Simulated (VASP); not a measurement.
# ZnC2 (I4/mmm) in VASP: notebook

One crystal, ZnC2, is run at these levels: PBE; tasks: single point, relaxation of cell and atoms.

All numbers are computed with VASP 6.6.1; they aren't measurements. Logs are shortened: lines on timing, memory, paths and dates and some standing lists are left out, and cuts for length are marked.

**1. Starting point**

The structure is tetragonal, space group I4/mmm (No. 139). Conventional cell: a = 4.297 Å, b = 4.297 Å, c = 5.027 Å, α = 90.00°, β = 90.00°, γ = 90.00°. Around Zn (site symmetry 4/mmm) lie 2 C at 1.89 Å. C (site symmetry 4mm) is surrounded by 1 C at 1.24 Å.

The cell comes from a database or a generator and needn't be the stable form of this composition.

**2. Single point, PBE**

The input, INCAR:

```
SYSTEM = ZnC2
PREC = Accurate
ENCUT = 520
EDIFF = 1E-6
ISMEAR = 0
SIGMA = 0.02
LREAL = .FALSE.
LASPH = .TRUE.
NELM = 100
ALGO = Fast
ISIF = 2
LWAVE = .FALSE.
LCHARG = .FALSE.
GGA = PE
NBANDS = 17
```

The input, KPOINTS:

```
regular mesh
0
G
  8 8 8
  0 0 0
```

The input, POSCAR:

```
ZnC2
1.0
   -2.1484351704      2.1484351704      2.5133686032
    2.1484351704     -2.1484351704      2.5133686032
    2.1484351704      2.1484351704     -2.5133686032
Zn C
1 2
Direct
    0.0000000000      0.0000000000      0.0000000000
    0.6232979995      0.6232979995      0.0000000000
    0.3767020005      0.3767020005      0.0000000000
```

Potentials or basis: VASP PAW PBE potentials, release 64 (Zn, C).

On the command line:

```
cat potpaw_PBE.64/Zn/POTCAR potpaw_PBE.64/C/POTCAR > POTCAR
mpirun -np 1 vasp_std > vasp.out
```

OUTCAR:

```text
SYSTEM = ZnC2
   PREC = Accurate
   ENCUT = 520
   EDIFF = 1E-6
   ISMEAR = 0
   LREAL = .FALSE.
   LASPH = .TRUE.
   NELM = 100
   ISIF = 2
   GGA = PE

 ion  position               nearest neighbor table
   1  0.000  0.000  0.000-   2 1.89   3 1.89
   2  0.623  0.623  0.000-   3 1.24   1 1.89
   3  0.377  0.377  0.000-   2 1.24   1 1.89

  LATTYP: Found a body centered tetragonal cell.
 ALAT       =     4.2968703408
 C/A-ratio  =     1.1698601093

  Lattice vectors:

 A1 = (  -2.1484351704,   2.1484351704,   2.5133686032)
 A2 = (   2.1484351704,  -2.1484351704,   2.5133686032)
 A3 = (   2.1484351704,   2.1484351704,  -2.5133686032)

Analysis of symmetry for initial positions (statically):
=====================================================================
 Subroutine PRICEL returns:
 Original cell was already a primitive cell.

 Routine SETGRP: Setting up the symmetry group for a
 body centered tetragonal supercell.

 Subroutine GETGRP returns: Found 16 space group operations
 (whereof 16 operations were pure point group operations)
 out of a pool of 16 trial point group operations.

The static configuration has the point symmetry D_4h.

Analysis of symmetry for dynamics (positions and initial velocities):
=====================================================================
 Subroutine PRICEL returns:
 Original cell was already a primitive cell.

 Routine SETGRP: Setting up the symmetry group for a
 body centered tetragonal supercell.

 Subroutine GETGRP returns: Found 16 space group operations
 (whereof 16 operations were pure point group operations)
 out of a pool of 16 trial point group operations.

The dynamic configuration has the point symmetry D_4h.

 Subroutine INISYM returns: Found 16 space group operations
 (whereof 16 operations are pure point group operations),
 and found     1 'primitive' translations

----------------------------------------------------------------------------------------

                                     Primitive cell

  volume of cell :      46.4046

  direct lattice vectors                    reciprocal lattice vectors
    -2.148435170  2.148435170  2.513368603     0.000000000  0.232727525  0.198936200
     2.148435170 -2.148435170  2.513368603     0.232727525  0.000000000  0.198936200
     2.148435170  2.148435170 -2.513368603     0.232727525  0.232727525  0.000000000

  length of vectors
[... 84 lines left out ...]
   EDIFF  = 0.1E-05   stopping-criterion for ELM
   LREAL  =      F    real-space projection
   EDIFFG = 0.1E-04   stopping-criterion for IOM
   NSW    =      0    number of steps for IOM
   IBRION =     -1    ionic relax: 0-MD 1-quasi-New 2-CG
   NFREE  =      0    steps in history (QN), initial steepest desc. (CG)
   ISIF   =      2    stress and relaxation
   ISYM   =      2    0-nonsym 1-usesym 2-fastsym
   POTIM  = 0.5000    time-step for ionic-motion
   TEBEG  =    0.0;   TEEND  =   0.0 temperature during run
   PSTRESS=    0.0 pullay stress
   NELECT =      20.0000    total number of electrons
   NUPDOWN=      -1.0000    fix difference up-down
   EMIN   =  10.00;   EMAX   =-10.00  energy-range for DOS
   EFERMI =   0.00;   METHOD = LEGACY
   ISMEAR =     0;   SIGMA  =   0.02  broadening in eV -4-tet -1-fermi 0-gaus
   EFERMI_NEDOS =   21; number of points for ismear=-14 and -15
   IALGO  =     68    algorithm
   IMIX   =      4    mixing-type and parameters
     AMIX     =   0.40;   BMIX     =  1.00
     AMIX_MAG =   1.60;   BMIX_MAG =  1.00
  volume/ion in A,a.u.               =      15.47       104.38
  Fermi-wavevector in a.u.,A,eV,Ry     =   1.236606  2.336846 20.805945  1.529194
  Thomas-Fermi vector in A             =   2.371207
   LORBIT       =      0    0 simple, 1 ext, 2 COOP (PROOUT), +10 PAW based schemes
   GGA     = PE    functional components
   LHFCALC =     F    Hartree Fock is set to
   AEXX    =    0.0000 exact exchange contribution
   IVDW    =     0    specifies the selected vdW correction
   LEPSILON=     F    determine dielectric tensor
   LRPA    =     F    only Hartree local field effects (RPA)
 non-spin polarized calculation
 RMM-DIIS sequential band-by-band and
 Gauss-broadening in eV      SIGMA  =   0.02
  energy-cutoff  :      520.00
  volume of cell :       46.40
 maximum number of plane-waves:      1272
 NGX is ok and might be reduce to    30
   NGX = 15   NGY = 15   NGZ = 15

 number of electron      19.9999994 magnetization

 Free energy of the ion-electron system (eV)
  ---------------------------------------------------
  ext. energy  EPLUGINS =         0.00000000
  ---------------------------------------------------
  free energy    TOTEN  =       -16.85071136 eV

  energy without entropy =      -16.85071136  energy(sigma->0) =      -16.85071136

 E-fermi :  -0.6474     XC(G=0):  -9.1743

 val. band max:       -0.8105292392   @ k =  -0.1250   0.2500   0.1250
 cond. band min:       2.9113655399   @ k =   0.5000  -0.0000   0.0000
 fundamental gap:      3.7218947791
 Fermi energy:        -0.6474208048

 k-point     1 :       0.0000    0.0000    0.0000
  band No.  band energies     occupation
      1     -13.3192      2.00000
      2      -7.0450      2.00000
      3      -6.0652      2.00000
      4      -6.0652      2.00000
      5      -5.9691      2.00000
      6      -5.9399      2.00000
[... 457 lines left out ...]
      4      -6.1404      2.00000
      5      -5.9281      2.00000
      6      -5.9119      2.00000
[... 9 lines left out ...]
     16      12.7726      0.00000
     17      14.2590      0.00000

 [... further k-points ...]

------------------------ aborting loop because EDIFF is reached ----------------------------------------

  FORCE on cell =-STRESS in cart. coord.  units (eV):
  Direction    XX          YY          ZZ          XY          YZ          ZX
  --------------------------------------------------------------------------------------
  -------------------------------------------------------------------------------------
  Total       -0.0109652     -0.0109652      0.3099151      0.0000000     -0.0000000      0.0000000
  in kB       -0.3785887     -0.3785887     10.7002173      0.0000000     -0.0000000      0.0000000
  external PRESSURE =       3.3143466 kB  Pullay stress =       0.0000000 kB

 VOLUME and BASIS-vectors are now :
 -----------------------------------------------------------------------------
  energy-cutoff  :      520.00
  volume of cell :       46.40
      direct lattice vectors                 reciprocal lattice vectors
    -2.148435170  2.148435170  2.513368603     0.000000000  0.232727525  0.198936200
     2.148435170 -2.148435170  2.513368603     0.232727525  0.000000000  0.198936200
     2.148435170  2.148435170 -2.513368603     0.232727525  0.232727525  0.000000000

 POSITION                                       TOTAL-FORCE (eV/Angst)
 -----------------------------------------------------------------------------------
      0.00000      0.00000      0.00000         0.000000      0.000000     -0.000000
      0.00000      0.00000      3.13316         0.000000      0.000000      0.046963
      0.00000      0.00000      1.89358        -0.000000     -0.000000     -0.046963
 -----------------------------------------------------------------------------------
    total drift:                               -0.000000     -0.000000     -0.000000

  FREE ENERGIE OF THE ION-ELECTRON SYSTEM (eV)
  ---------------------------------------------------
  free  energy   TOTEN  =       -16.8507113576 eV

  energy  without entropy=      -16.8507113576  energy(sigma->0) =      -16.85071136
```

stdout:

```text
POSCAR found type information on POSCAR ZnC
 POSCAR found :  2 types and       3 ions
 scaLAPACK will be used
 LDA part: xc-table for (Slater+PW92), standard interpolation
 POSCAR, INCAR and KPOINTS ok, starting setup
 FFT: planning ... GRIDC
 FFT: planning ... GRID_SOFT
 FFT: planning ... GRID
 WAVECAR not read
 entering main loop
```

Wall time 23 s (1 thread of Intel Xeon 6975P-C (Granite Rapids), shared host); peak memory 0.19 GiB.

Results:

| Property | Result |
| --- | --- |
| Free energy | -16.8507 eV |
| Pressure | 0.3 GPa |
| Largest force | 0.047 eV/Å |
| Band gap on the k mesh | 3.72 eV, indirect (least direct gap 3.98 eV) |

Forces on the atoms (eV/Å):
```
Zn   0.000  0.000  0.000
C    0.000  0.000  0.047
C    0.000  0.000 -0.047
```

Levels at points of the mesh, in eV from the valence-band top:
| k point | band 8 | band 9 | band 10 | band 11 | band 12 | band 13 |
| --- | --- | --- | --- | --- | --- | --- |
| (0.00, 0.00, 0.00) | -3.32 | -0.15 | -0.15 | 5.60 | 5.60 | 7.83 |
| (0.50, 0.00, 0.00) | -1.97 | -0.44 | -0.26 | 3.72 | 4.50 | 6.86 |
| (0.50, 0.50, 0.00) | -2.86 | -2.47 | -0.24 | 4.55 | 7.82 | 7.97 |
| (0.50, 0.50, 0.50) | -1.90 | -1.88 | -1.88 | 5.93 | 7.62 | 7.95 |

Caveat: the standard files for N, O and F lose accuracy on very short bonds.

**3. Relaxation of cell and atoms, PBE**

This run uses another cell than the first one, of 15.01 Å³/atom, 0.970 times its volume.

The input, INCAR:

```
SYSTEM = ZnC2
PREC = Accurate
ENCUT = 600
EDIFF = 1E-6
ISMEAR = 0
SIGMA = 0.02
LREAL = .FALSE.
LASPH = .TRUE.
NELM = 80
ALGO = Normal
ISIF = 3
LWAVE = .FALSE.
LCHARG = .FALSE.
GGA = PE
IBRION = 2
NSW = 100
EDIFFG = -0.005
```

The input, KPOINTS:

```
Automatic mesh
0
G
  8 8 8
  0 0 0
```

The input, POSCAR:

```
ZnC2
1.0
   -2.1139906330      2.1139906330      2.5183854142
    2.1139906330     -2.1139906330      2.5183854142
    2.1139906330      2.1139906330     -2.5183854142
Zn C
1 2
Direct
    0.0000000000      0.0000000000      0.0000000000
    0.6231737840      0.6231737840      0.0000000000
    0.3768262160      0.3768262160      0.0000000000
```

Potentials or basis: VASP PAW PBE potentials, release 64 (Zn, C).

On the command line:

```
cat potpaw_PBE.64/Zn/POTCAR potpaw_PBE.64/C/POTCAR > POTCAR
mpirun -np 1 vasp_std > vasp.out
```

Wall time 1.9 min (1 thread of Intel Xeon 6975P-C (Granite Rapids), shared host); peak memory 0.21 GiB.

Results (log left out):

```yaml
Free_energy: -16.8519 eV
Relaxed_volume: 15.28 Å³/atom
Relaxed_cell: a = 3.930 Å, b = 3.930 Å, c = 3.930 Å, α = 114.26°, β = 114.26°, γ = 100.26°
Space_group_after_relaxing_to_0.05_Å: I4/mmm (No. 139)
Energy_gained_by_relaxing: 0.3 meV/atom
Ionic_steps: 19
Pressure_after_relaxing: 0.0 GPa
Band_gap_on_the_k_mesh: 3.71 eV, indirect (least direct gap 3.99 eV)
```

Forces in eV/Å, atoms in the order of the input:
```
Zn   0.000  0.000  0.000
C    0.000  0.000 -0.002
C    0.000  0.000  0.002
```

Stress tensor (GPa, compression positive):
```
 0.04  0.00  0.00
 0.00  0.04  0.00
 0.00  0.00 -0.05
```

Step by step:
| step | energy change (eV) | largest force (eV/Å) | pressure (GPa) | volume (Å³) |
| --- | --- | --- | --- | --- |
| 1 | 0.0000 | 0.0064 | 0.43 | 45.02 |
| 2 | 0.0005 | 0.2700 | -0.51 | 45.28 |
| 3 | -0.0001 | 0.0780 | 0.10 | 45.10 |
| 4 | -0.0001 | 0.1327 | 0.11 | 45.24 |
| 5 | -0.0002 | 0.0351 | 0.09 | 45.17 |
| 6 | -0.0003 | 0.0237 | 0.06 | 45.26 |
| 7 | -0.0005 | 0.0074 | -0.21 | 45.51 |
| 8 | -0.0006 | 0.0256 | -0.08 | 45.55 |
| 9 | -0.0007 | 0.1246 | 0.24 | 45.65 |
| 10 | -0.0008 | 0.1179 | 0.22 | 45.67 |
| 11 | -0.0008 | 0.0947 | 0.27 | 45.73 |
| 12 | -0.0008 | 0.0496 | 0.35 | 45.85 |
| 13 | -0.0008 | 0.0717 | 0.27 | 45.79 |
| 14 | -0.0009 | 0.0351 | 0.22 | 45.80 |
| 15 | -0.0009 | 0.0302 | 0.10 | 45.80 |
| 16 | -0.0009 | 0.0254 | 0.08 | 45.81 |
| 17 | -0.0009 | 0.0115 | 0.04 | 45.82 |
| 18 | -0.0009 | 0.0070 | 0.02 | 45.82 |
| 19 | -0.0009 | 0.0023 | 0.01 | 45.83 |

Final structure:
```yaml
crystal:
  lattice:
    - [-2.13268, 2.13268, 2.51895]
    - [2.13268, -2.13268, 2.51895]
    - [2.13268, 2.13268, -2.51895]
  atoms:
    - { symbol: Zn, position: [0.00000, 0.00000, 0.00000] }
    - { symbol: C, position: [0.62316, 0.62316, 0.00000] }
    - { symbol: C, position: [0.37684, 0.37684, 0.00000] }
```

Levels at points of the mesh, in eV from the valence-band top:
```
           k point  band 8  band 9  band 10  band 11  band 12  band 13
(0.00, 0.00, 0.00)   -3.35   -0.18    -0.18     5.54     5.54     7.82
(0.50, 0.00, 0.00)   -2.01   -0.47    -0.28     3.71     4.49     6.81
(0.50, 0.50, 0.00)   -2.94   -2.49    -0.28     4.46     7.84     7.91
(0.50, 0.50, 0.50)   -1.93   -1.93    -1.90     5.84     7.60     7.93
```

Caveat: the standard files for N, O and F lose accuracy on very short bonds. Expect the measured gap to be larger: semilocal functionals such as PBE lack the derivative discontinuity.
